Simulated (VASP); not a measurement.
Input:

```yaml
crystal:
  lattice:
    - [3.46832, 0.00000, 0.00000]
    - [0.00000, 3.46832, 0.00000]
    - [0.00000, 0.00000, 24.88656]
  atoms:
    - { symbol: Y, position: [0.00000, 0.50000, 0.35480] }
    - { symbol: Y, position: [0.50000, 0.00000, 0.45060] }
    - { symbol: Y, position: [0.00000, 0.50000, 0.54940] }
    - { symbol: Y, position: [0.50000, 0.00000, 0.64520] }
    - { symbol: N, position: [0.00000, 0.50000, 0.44950] }
    - { symbol: N, position: [0.50000, 0.00000, 0.35647] }
    - { symbol: N, position: [0.00000, 0.50000, 0.64353] }
    - { symbol: N, position: [0.50000, 0.00000, 0.55050] }
```

All values below come from PBE GGA, VASP's PBE PAW potentials (set 64) (plane waves; VASP 6.6.1). Numerical set-up: PREC = Normal, 450 eV cut-off, 6×6×1 Γ-centred mesh, Gaussian smearing of 0.050 eV, potentials Y_sv N.

### Question
Estimate the energy per atom (σ→0), band gap (on the k-mesh) with the smallest direct gap where there is one.

### Answer

```yaml
band gap (on the k-mesh): 0.28 eV
smallest direct gap (on the k-mesh): 0.28 eV
energy per atom (σ→0): -8.930 eV/atom
```

The absolute energy has meaning only against runs of the same code, potentials and settings.

The cell is a thin slab with vacuum, built from YN (rock salt): (100) face.
